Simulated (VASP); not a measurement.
A convergence study with VASP on Fe (bcc): one setting is varied, all else stays as given below, so the limit is that of these other settings. The cell's lengths are 1 % over those of the tabulated start, so it is off equilibrium.

```
Fe
1.0
   -1.44935     1.44935     1.44935
    1.44935    -1.44935     1.44935
    1.44935     1.44935    -1.44935
Fe
1
Direct
  0.00000   0.00000   0.00000
```
Starting moments (μB, in the order of the record's atoms Fe): 2.5.

These are PBE GGA, VASP's PBE PAW potentials (set 64) (plane waves; VASP) values and carry that method's errors. The tightest run used: 1000 eV cut-off, 20×20×20 Γ-centred mesh, first-order Methfessel-Paxton smearing of 0.10 eV, potentials Fe.

### Question
The settings run are ENCUT = 150; ENCUT = 200; ENCUT = 250; ENCUT = 300; ENCUT = 350; ENCUT = 400; ENCUT = 450; ENCUT = 500; ENCUT = 550; ENCUT = 600; ENCUT = 650; ENCUT = 700; ENCUT = 750; ENCUT = 800; ENCUT = 850; ENCUT = 1000. From which on does the energy per atom stay within 0.002 eV/atom of the tightest run?

### Answer
From ENCUT = 400 on: it is off by 0.0004 there and by no more than 0.002 in any finer run, while ENCUT = 350 is off by 0.0045.
```
setting       E (eV/atom)  pressure (GPa)  moment (μB)  plane waves  difference judged (eV/atom)
------------  -----------  --------------  -----------  -----------  ---------------------------
ENCUT = 150       -3.0915         -572.52        1.683           56                       5.1200
ENCUT = 200       -7.6714         -113.69        2.350           92                       0.5401
ENCUT = 250       -8.1859          -21.78        2.317          116                       0.0255
ENCUT = 300       -8.2197          -11.52        2.305          152                       0.0082
ENCUT = 350       -8.2159          -11.63        2.305          192                       0.0045
ENCUT = 400       -8.2118          -11.72        2.306          236                       0.0004
ENCUT = 450       -8.2116          -11.39        2.306          276                       0.0001
ENCUT = 500       -8.2119          -11.20        2.306          321                       0.0005
ENCUT = 550       -8.2119          -11.21        2.306          370                       0.0004
ENCUT = 600       -8.2116          -11.25        2.306          420                       0.0002
ENCUT = 650       -8.2115          -11.24        2.306          470                       0.0001
ENCUT = 700       -8.2115          -11.21        2.306          532                       0.0001
ENCUT = 750       -8.2116          -11.19        2.306          586                       0.0002
ENCUT = 800       -8.2116          -11.19        2.306          642                       0.0002
ENCUT = 850       -8.2116          -11.19        2.306          703                       0.0001
ENCUT = 1000      -8.2114          -11.19        2.306          911                       0.0000
```

Left out are rungs that failed or repeat a setting and relaxations that didn't move; long series are thinned to 24 rows.

The compound is Fe in the bcc structure. The cell was not relaxed at this level. The spin order is the one that the start imposed; others were not tried in this run.
